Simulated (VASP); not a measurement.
# Si (a cell with a defect) in VASP: single point with PBE

Aim: the single point of Si (a cell with a defect) with PBE.

Everything below comes from runs of VASP 6.6.1. Logs are shortened: lines on timing, memory, paths and dates and some standing lists are left out, and cuts for length are marked.

### Step 1. The cell of the first run

The cell holds a defect, 17 atoms: a = 7.679 Å, b = 7.679 Å, c = 7.679 Å, α = 60.00°, β = 60.00°, γ = 60.00°.

### Step 2. Single point, PBE

File INCAR:

```
ALGO = Normal
EDIFF = 1E-7
ENCUT = 520
GGA = PE
ISIF = 2
ISMEAR = 0
LASPH = T
LCHARG = T
LELF = T
LREAL = Auto
LVHAR = T
LWAVE = F
NBANDS = 48
NELM = 80
PREC = Accurate
SIGMA = 0.02
```

File KPOINTS:

```
k-points
0
Gamma
  2 2 2
```

File POSCAR:

```
Si
1.0
    0.0000000000      5.4300000000      5.4300000000
    5.4300000000      0.0000000000      5.4300000000
    5.4300000000      5.4300000000      0.0000000000
Si
17
Direct
   -0.0064205341     -0.0032115101     -0.0038932781
    0.0654930939      0.1453177716      0.1446312155
   -0.0064209945     -0.0032106814      0.5135987109
    0.1399079190      0.1090036832      0.6255810313
   -0.0064182320      0.5142841621     -0.0038957643
    0.1399090239      0.6262639042      0.1083211786
    0.0670990792      0.4781141805      0.4774307551
    0.1399086556      0.6262646409      0.6255802947
    0.4452775322      0.0187121547      0.0180427256
    0.6218614180      0.1144343462      0.1137779926
    0.5116003683     -0.0272640884      0.5078692449
    0.6218611418      0.1144346225      0.6500012891
    0.5115998158      0.5085346225     -0.0279359116
    0.6218651013      0.6506741252      0.1137676796
    0.5115993554      0.5085350829      0.5078763352
    0.6874933702      0.6046401473      0.6039705341
    0.5673848987      0.3113563536      0.3106670350
```

Potentials or basis: VASP PAW PBE potentials, release 64 (Si).

Started as:

```sh
cat potpaw_PBE.64/Si/POTCAR > POTCAR
mpirun -np 1 vasp_std > vasp.out
```

OUTCAR:

```text
EDIFF = 1E-7
   ENCUT = 520
   GGA = PE
   ISIF = 2
   ISMEAR = 0
   LASPH = T
   LREAL = Auto
   NELM = 80
   PREC = Accurate

 ion  position               nearest neighbor table
   1  0.994  0.997  0.996-   6 2.33   4 2.33  10 2.33   2 2.34
   2  0.065  0.145  0.145-   5 2.34   1 2.34   3 2.34   9 2.38  17 3.12
   3  0.994  0.997  0.514-   8 2.33   4 2.33  12 2.33   2 2.34
   4  0.140  0.109  0.626-   3 2.33   1 2.33  11 2.33   7 2.34
   5  0.994  0.514  0.996-   8 2.33   6 2.33  14 2.33   2 2.34
   6  0.140  0.626  0.108-   5 2.33   1 2.33  13 2.33   7 2.34
   7  0.067  0.478  0.477-   6 2.34   8 2.34   4 2.34  16 2.38  17 3.14
   8  0.140  0.626  0.626-   5 2.33   3 2.33  15 2.33   7 2.34
   9  0.445  0.019  0.018-  14 2.34  10 2.34  12 2.34   2 2.38
  10  0.622  0.114  0.114-   1 2.33   9 2.34  17 2.40  11 2.47  13 2.48
  11  0.512  0.973  0.508-   4 2.33  16 2.33  17 2.40  10 2.47  12 2.47
  12  0.622  0.114  0.650-   3 2.33   9 2.34  17 2.40  11 2.47  15 2.48
  13  0.512  0.509  0.972-   6 2.33  16 2.33  17 2.40  10 2.48  14 2.48
  14  0.622  0.651  0.114-   5 2.33   9 2.34  17 2.40  13 2.48  15 2.48
  15  0.512  0.509  0.508-   8 2.33  16 2.33  17 2.40  12 2.48  14 2.48
  16  0.687  0.605  0.604-  15 2.33  13 2.33  11 2.33   7 2.38
  17  0.567  0.311  0.311-  15 2.40  13 2.40  11 2.40  14 2.40  12 2.40  10 2.40   2 3.12   7 3.14

  LATTYP: Found a face centered cubic cell.
 ALAT       =    10.8600000000

  Lattice vectors:

 A1 = (   0.0000000000,   5.4300000000,   5.4300000000)
 A2 = (   5.4300000000,   0.0000000000,   5.4300000000)
 A3 = (   5.4300000000,   5.4300000000,   0.0000000000)

Analysis of symmetry for initial positions (statically):
=====================================================================
 Subroutine PRICEL returns:
 Original cell was already a primitive cell.

 Routine SETGRP: Setting up the symmetry group for a
 face centered cubic supercell.

 Subroutine GETGRP returns: Found  2 space group operations
 (whereof  1 operations were pure point group operations)
 out of a pool of 48 trial point group operations.

The static configuration has the point symmetry C_1 .
 The point group associated with its full space group is C_1h.

Analysis of symmetry for dynamics (positions and initial velocities):
=====================================================================
 Subroutine PRICEL returns:
 Original cell was already a primitive cell.

 Routine SETGRP: Setting up the symmetry group for a
 face centered cubic supercell.

 Subroutine GETGRP returns: Found  2 space group operations
 (whereof  1 operations were pure point group operations)
 out of a pool of 48 trial point group operations.

The dynamic configuration has the point symmetry C_1 .
 The point group associated with its full space group is C_1h.

 Subroutine INISYM returns: Found  2 space group operations
 (whereof  1 operations are pure point group operations),
 and found     1 'primitive' translations

----------------------------------------------------------------------------------------

                                     Primitive cell

  volume of cell :     320.2060

  direct lattice vectors                    reciprocal lattice vectors
     0.000000000  5.430000000  5.430000000    -0.092081031  0.092081031  0.092081031
     5.430000000  0.000000000  5.430000000     0.092081031 -0.092081031  0.092081031
     5.430000000  5.430000000  0.000000000     0.092081031  0.092081031 -0.092081031

  length of vectors
     7.679179644  7.679179644  7.679179644     0.159489025  0.159489025  0.159489025

  position of ions in fractional coordinates (direct lattice)
     0.993579466  0.996788490  0.996106722
     0.065493094  0.145317772  0.144631215
     0.993579006  0.996789319  0.513598711
     0.139907919  0.109003683  0.625581031
     0.993581768  0.514284162  0.996104236
     0.139909024  0.626263904  0.108321179
[... 9 lines left out ...]
     0.687493370  0.604640147  0.603970534
     0.567384899  0.311356354  0.310667035

  ion indices of the primitive-cell ions
   primitive index   ion index
                 1           1
                 2           2
                 3           3
                 4           4
                 5           5
                 6           6
[... 9 lines left out ...]
                16          16
                17          17

----------------------------------------------------------------------------------------

 KPOINTS: k-points

Automatic generation of k-mesh.
 Grid dimensions read from file:
 generate k-points for:    2    2    2

 Generating k-lattice:

  Cartesian coordinates                     Fractional coordinates (reciprocal lattice)
    -0.046040516  0.046040516  0.046040516     0.500000000  0.000000000  0.000000000
     0.046040516 -0.046040516  0.046040516     0.000000000  0.500000000  0.000000000
     0.046040516  0.046040516 -0.046040516     0.000000000  0.000000000  0.500000000

  Length of vectors
     0.079744512  0.079744512  0.079744512

  Shift w.r.t. Gamma in fractional coordinates (k-lattice)
     0.000000000  0.000000000  0.000000000

 Subroutine IBZKPT returns following result:
 ===========================================

 Found      6 irreducible k-points:

 Following reciprocal coordinates:
            Coordinates               Weight
  0.000000  0.000000  0.000000      1.000000
  0.500000  0.000000  0.000000      1.000000
  0.000000  0.500000  0.000000      1.000000
  0.000000  0.000000  0.500000      2.000000
  0.500000  0.500000  0.000000      1.000000
  0.000000  0.500000  0.500000      2.000000
   k-points           NKPTS =      6   k-points in BZ     NKDIM =      6   number of bands    NBANDS=     48
   number of dos      NEDOS =    301   number of ions     NIONS =     17
   total plane-waves  NPLWV = 216000
   dimension x,y,z NGX =    60 NGY =   60 NGZ =   60
   dimension x,y,z NGXF=   120 NGYF=  120 NGZF=  120
   ions per type =              17
   NGX,Y,Z   is equivalent  to a cutoff of  12.99, 12.99, 12.99 a.u.
   NGXF,Y,Z  is equivalent  to a cutoff of  25.98, 25.98, 25.98 a.u.
 SYSTEM =  unknown system
   PREC   = accura    normal or accurate (medium, high low for compatibility)
   ISTART =      0    job   : 0-new  1-cont  2-samecut
   ICHARG =      2    charge: 1-file 2-atom 10-const
   ISPIN  =      1    spin polarized calculation?
   LNONCOLLINEAR =      F non collinear calculations
   LSORBIT =      F    spin-orbit coupling
   LASPH  =      T    aspherical Exc in radial PAW
   ENCUT  =  520.0 eV  38.22 Ry    6.18 a.u.  14.28 14.28 14.28*2*pi/ulx,y,z
   NELM   =     80;   NELMIN=  2; NELMDL= -5     # of ELM steps
   EDIFF  = 0.1E-06   stopping-criterion for ELM
   LREAL  =      T    real-space projection
   EDIFFG = 0.1E-05   stopping-criterion for IOM
   NSW    =      0    number of steps for IOM
   IBRION =     -1    ionic relax: 0-MD 1-quasi-New 2-CG
   NFREE  =      0    steps in history (QN), initial steepest desc. (CG)
   ISIF   =      2    stress and relaxation
   ISYM   =      2    0-nonsym 1-usesym 2-fastsym
   POTIM  = 0.5000    time-step for ionic-motion
   TEBEG  =    0.0;   TEEND  =   0.0 temperature during run
   PSTRESS=    0.0 pullay stress
   NELECT =      68.0000    total number of electrons
   NUPDOWN=      -1.0000    fix difference up-down
   EMIN   =  10.00;   EMAX   =-10.00  energy-range for DOS
   EFERMI =   0.00;   METHOD = LEGACY
   ISMEAR =     0;   SIGMA  =   0.02  broadening in eV -4-tet -1-fermi 0-gaus
   EFERMI_NEDOS =   21; number of points for ismear=-14 and -15
   IALGO  =     38    algorithm
   IMIX   =      4    mixing-type and parameters
     AMIX     =   0.40;   BMIX     =  1.00
     AMIX_MAG =   1.60;   BMIX_MAG =  1.00
  volume/ion in A,a.u.               =      18.84       127.11
  Fermi-wavevector in a.u.,A,eV,Ry     =   0.976715  1.845724 12.979587  0.953973
  Thomas-Fermi vector in A             =   2.107356
   LORBIT       =      0    0 simple, 1 ext, 2 COOP (PROOUT), +10 PAW based schemes
   GGA     = PE    functional components
   LHFCALC =     F    Hartree Fock is set to
   AEXX    =    0.0000 exact exchange contribution
   IVDW    =     0    specifies the selected vdW correction
   LEPSILON=     F    determine dielectric tensor
   LRPA    =     F    only Hartree local field effects (RPA)
 non-spin polarized calculation
 Gauss-broadening in eV      SIGMA  =   0.02
  energy-cutoff  :      520.00
  volume of cell :      320.21
 maximum number of plane-waves:      8646
 NGX is ok and might be reduce to    60
   NGX = 29   NGY = 29   NGZ = 29

 number of electron      68.0000000 magnetization

 Free energy of the ion-electron system (eV)
  ---------------------------------------------------
  ext. energy  EPLUGINS =         0.00000000
  ---------------------------------------------------
  free energy    TOTEN  =       -87.68279934 eV

  energy without entropy =      -87.68277300  energy(sigma->0) =      -87.68278617

 E-fermi :   6.6901     XC(G=0):  -9.6938

 val. band max:        6.6467281516   @ k =   0.5000   0.0000   0.0000
 cond. band min:       6.7363027319   @ k =   0.0000   0.0000   0.0000
 fundamental gap:      0.0895745803
 Fermi energy:         6.6900946259

 k-point     1 :       0.0000    0.0000    0.0000
  band No.  band energies     occupation
      1      -6.2113      2.00000
      2      -3.8639      2.00000
      3      -3.6338      2.00000
      4      -3.6338      2.00000
      5      -3.3600      2.00000
      6      -2.5155      2.00000
[... 38 lines left out ...]
     45       8.7291      0.00000
     46       8.8410      0.00000

 k-point     2 :       0.5000    0.0000    0.0000
  band No.  band energies     occupation
      1      -5.8127      2.00000
      2      -4.8612      2.00000
      3      -3.4075      2.00000
      4      -3.4075      2.00000
      5      -3.3298      2.00000
      6      -2.9791      2.00000
[... 188 lines left out ...]
 k-point     6 :       0.0000    0.5000    0.5000
  band No.  band energies     occupation
      1      -5.6034      2.00000
      2      -4.6934      2.00000
      3      -4.0715      2.00000
      4      -3.8809      2.00000
      5      -3.7846      2.00000
      6      -3.5888      2.00000
[... 38 lines left out ...]
     45      10.3805      0.00000
     46      10.4237      0.00000
 [bands above 46 left out]

------------------------ aborting loop because EDIFF is reached ----------------------------------------

  FORCE on cell =-STRESS in cart. coord.  units (eV):
  Direction    XX          YY          ZZ          XY          YZ          ZX
  --------------------------------------------------------------------------------------
  -------------------------------------------------------------------------------------
  Total        9.1047340      9.1047340      9.1068626      0.8068786     -0.8090126      0.8090126
  in kB       45.5562914     45.5562914     45.5669417      4.0372839     -4.0479616      4.0479616
  external PRESSURE =      45.5598415 kB  Pullay stress =       0.0000000 kB

 VOLUME and BASIS-vectors are now :
 -----------------------------------------------------------------------------
  energy-cutoff  :      520.00
  volume of cell :      320.21
      direct lattice vectors                 reciprocal lattice vectors
     0.000000000  5.430000000  5.430000000    -0.092081031  0.092081031  0.092081031
     5.430000000  0.000000000  5.430000000     0.092081031 -0.092081031  0.092081031
     5.430000000  5.430000000  0.000000000     0.092081031  0.092081031 -0.092081031

 POSITION                                       TOTAL-FORCE (eV/Angst)
 -----------------------------------------------------------------------------------
     10.82142     10.80400     10.80770        -0.001666     -0.000646      0.000658
      1.57442      1.14098      1.14470        -0.001985      0.001985      0.001921
      8.20141      8.18398     10.80770         0.000646      0.001666      0.000658
      3.98879      4.15661      1.35159        -0.000229      0.000229      0.002303
      8.20141     10.80400      8.18771        -0.000535      0.000535      0.001195
      3.98880      1.34789      4.16032         0.000598      0.002714     -0.000452
[... 9 lines left out ...]
      6.56276      7.01265      7.01629         0.001288     -0.001288     -0.000271
      3.37759      4.76782      4.77156        -0.000939      0.000939     -0.000176
 -----------------------------------------------------------------------------------
    total drift:                               -0.009367      0.006498      0.001156

  FREE ENERGIE OF THE ION-ELECTRON SYSTEM (eV)
  ---------------------------------------------------
  free  energy   TOTEN  =       -87.6827993350 eV

  energy  without entropy=      -87.6827729983  energy(sigma->0) =      -87.68278617
```

It took 2 min on 1 thread of Intel Xeon 6975P-C (Granite Rapids), shared host; peak memory 0.45 GiB.

Results:

```
Free energy            : -87.6828 eV
Pressure               : 4.6 GPa
Largest force          : 0.007 eV/Å
Band gap on the k mesh : 0.09 eV
```

Forces in eV/Å, atoms in the order of the input:
```
Si  -0.002 -0.001  0.001
Si  -0.002  0.002  0.002
Si   0.001  0.002  0.001
Si   0.000  0.000  0.002
Si  -0.001  0.001  0.001
Si   0.001  0.003  0.000
Si   0.003 -0.003 -0.005
Si  -0.003 -0.001  0.000
Si  -0.004  0.004  0.004
Si   0.003 -0.001 -0.002
Si   0.002 -0.002  0.004
Si   0.001 -0.003 -0.002
Si   0.003  0.004 -0.001
Si   0.002 -0.002 -0.002
Si  -0.004 -0.003 -0.001
Si   0.001 -0.001  0.000
Si  -0.001  0.001  0.000
```

Caveat: the k points lie up to 0.50 Å⁻¹ apart.
